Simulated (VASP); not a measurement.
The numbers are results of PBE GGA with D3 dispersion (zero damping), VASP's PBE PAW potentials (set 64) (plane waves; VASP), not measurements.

A VASP calculation is set up with these files.

KPOINTS:
```
Automatic mesh
0
Gamma
6 6 4
0 0 0
```

POSCAR:
```
ZrSe2
1.0
  1.8951671933  -3.2825260990   0.0000000000
  1.8951671933   3.2825260990   0.0000000000
  0.0000000000   0.0000000000   6.1727677685
Zr Se
1 2
Cart
  0.0000000000   0.0000000000   6.1727677685
  1.8951671933   1.0941775547   1.5790648141
  1.8951671933  -1.0941775547   4.5937029544
```

### INCAR
```
! general
SYSTEM  = ZrSe2
PREC    = Accurate
ENCUT   = 520
LREAL   = F
LASPH   = T

! electronic loop
EDIFF   = 1E-6
NELM    = 100
ALGO    = Normal
LMAXMIX = 4

! smearing
ISMEAR  = 0
SIGMA   = 0.05

! functional
GGA     = PE
IVDW    = 11

! ions
IBRION  = 2
NSW     = 60
ISIF    = 3
EDIFFG  = -0.02

! output
LWAVE   = F
LCHARG  = F
```

POTCAR, in this order: Zr_sv Se (PBE.64 set). Program: vasp_std.

Q: Predict the energy per atom (σ→0), dispersion energy, volume per atom, band gap (on the k-mesh).

A: 
The energy per atom (σ→0) is -6.768 eV/atom and the dispersion energy is -0.749 eV. The band gap (on the k-mesh) comes out as 0.25 eV. The volume per atom is 25.54 Å³/atom.

**OSZICAR**
```
...
   3 F= -.20303631E+02 E0= -.20303631E+02  d E =-.162232E-03
       N       E                     dE             d eps       ncg     rms          rms(c)
DAV:   1    -0.195548423020E+02   -0.88205E-03   -0.18930E-02   768   0.113E+00    0.101E-01
DAV:   2    -0.195545594862E+02    0.28282E-03   -0.13124E-03   912   0.227E-01    0.484E-02
DAV:   3    -0.195545172339E+02    0.42252E-04   -0.11660E-04   976   0.716E-02    0.229E-02
DAV:   4    -0.195545063621E+02    0.10872E-04   -0.28568E-05  1216   0.380E-02    0.753E-03
DAV:   5    -0.195545061046E+02    0.25752E-06   -0.17962E-06   688   0.944E-03
   4 F= -.20303692E+02 E0= -.20303691E+02  d E =-.607005E-04
```

The compound is ZrSe2 in the 1T layered structure. This run relaxes it. Symmetry was kept, so distortions that lower it aren't found. The start is the result of an earlier pass.
